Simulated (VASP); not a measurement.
Calculation: PBE GGA with D3 dispersion (Becke-Johnson damping), VASP's PBE PAW potentials (set 64) (plane waves; VASP).

A VASP calculation is set up with these files.

POSCAR:
```
SiS2
1
   -2.7084327585     2.7084327585     4.3445515252
    2.7084327585    -2.7084327585     4.3445515252
    2.7084327585     2.7084327585    -4.3445515252
S Si
4 2
Direct
  0.3750000000   0.3561169838   0.4811169838
  0.6438830162   0.1250000000   0.0188830162
  0.8750000000   0.8938830162   0.5188830162
  0.1061169838   0.6250000000   0.9811169838
  0.0000000000   0.0000000000   0.0000000000
  0.7500000000   0.2500000000   0.5000000000
```

KPOINTS:
```
k-points along high-symmetry lines
10
Line-mode
Reciprocal
  0.000000   0.000000   0.000000 ! GAMMA
  0.000000   0.000000   0.500000 ! X

  0.000000   0.000000   0.500000 ! X
  0.250000   0.250000   0.250000 ! P

  0.250000   0.250000   0.250000 ! P
  0.000000   0.500000   0.000000 ! N

  0.000000   0.500000   0.000000 ! N
  0.000000   0.000000   0.000000 ! GAMMA

  0.000000   0.000000   0.000000 ! GAMMA
  0.500000   0.500000  -0.500000 ! M

  0.500000   0.500000  -0.500000 ! M
  0.346628   0.653372  -0.346628 ! S

 -0.346628   0.346628   0.346628 ! S_0
  0.000000   0.000000   0.000000 ! GAMMA

  0.000000   0.000000   0.500000 ! X
 -0.193257   0.193257   0.500000 ! R

  0.500000   0.500000  -0.193257 ! G
  0.500000   0.500000  -0.500000 ! M
```

**INCAR**
```
ALGO = Normal
EDIFF = 1E-7
ENCUT = 400
GGA = PE
ICHARG = 11
ISMEAR = 0
IVDW = 12
LASPH = T
LCHARG = F
LORBIT = 11
LREAL = F
LWAVE = F
NELM = 100
PREC = Accurate
SIGMA = 0.05
SYSTEM = SiS2
```

POTCAR, in this order: S Si (PBE.64 set). Program: vasp_std. Read from the step before: CHGCAR.

Output

OSZICAR:
```
       N       E                     dE             d eps       ncg     rms          rms(c)
DAV:   1     0.138054722913E+03    0.13805E+03   -0.11647E+04  3600   0.109E+03
DAV:   2    -0.195928009295E+02   -0.15765E+03   -0.15045E+03  4864   0.202E+02
DAV:   3    -0.304994710076E+02   -0.10907E+02   -0.10792E+02  4424   0.591E+01
DAV:   4    -0.307692150483E+02   -0.26974E+00   -0.26845E+00  4740   0.103E+01
DAV:   5    -0.307751977056E+02   -0.59827E-02   -0.59787E-02  4268   0.154E+00
DAV:   6    -0.307754194867E+02   -0.22178E-03   -0.22175E-03  4828   0.272E-01
DAV:   7    -0.307754247321E+02   -0.52454E-05   -0.52456E-05  4312   0.425E-02
DAV:   8    -0.307754249436E+02   -0.21153E-06   -0.21157E-06  4524   0.820E-03
DAV:   9    -0.307754249533E+02   -0.96911E-08   -0.97043E-08  3272   0.161E-03
   1 F= -.32479773E+02 E0= -.32479773E+02  d E =-.370952E-16
```

File OUTCAR:
```
 val. band max:        3.2673011239   @ k =  -0.3081   0.3081   0.3081

 cond. band min:       6.1787832228   @ k =   0.0000   0.0000   0.0000



 k-point     1 :       0.0000    0.0000    0.0000
  band No.  band energies     occupation
      1     -11.0644      2.00000
      2      -8.6303      2.00000
      3      -8.6303      2.00000
      4      -8.1177      2.00000
      5      -5.0563      2.00000
      6      -1.6158      2.00000
      7      -1.6158      2.00000
      8      -1.1660      2.00000
      9      -0.8230      2.00000
     10      -0.1733      2.00000
     11       1.2831      2.00000
     12       1.6646      2.00000
     13       1.6646      2.00000
     14       2.8192      2.00000
     15       2.8192      2.00000
     16       3.1693      2.00000
     17       6.1788      0.00000
     18       7.2510      0.00000
     19       7.4852      0.00000
     20       8.9118      0.00000

 k-point     2 :       0.0000    0.0000    0.0556
  band No.  band energies     occupation
      1     -11.0475      2.00000
      2      -8.6567      2.00000
      3      -8.6373      2.00000
      4      -8.1274      2.00000
      5      -5.0304      2.00000
      6      -1.7609      2.00000
      7      -1.6026      2.00000
      8      -1.0213      2.00000
      9      -0.7861      2.00000
     10      -0.1818      2.00000
     11       1.3146      2.00000
     12       1.6610      2.00000
     13       1.6891      2.00000
     14       2.7297      2.00000
     15       2.8078      2.00000
     16       3.1367      2.00000
     17       6.2332      0.00000
     18       7.3096      0.00000
     19       7.5561      0.00000
     20       8.8633      0.00000

 k-point     3 :       0.0000    0.0000    0.1111
  band No.  band energies     occupation
      1     -10.9970      2.00000
      2      -8.7314      2.00000
      3      -8.6566      2.00000
      4      -8.1577      2.00000
      5      -4.9556      2.00000
      6      -2.0128      2.00000
...
```

The density is held fixed in this step, so its total energy and stress have no physical meaning.

The structure comes from a measured SiS2 entry (I-42d) of the Crystallography Open Database, whose conditions weren't checked. It was relaxed first.
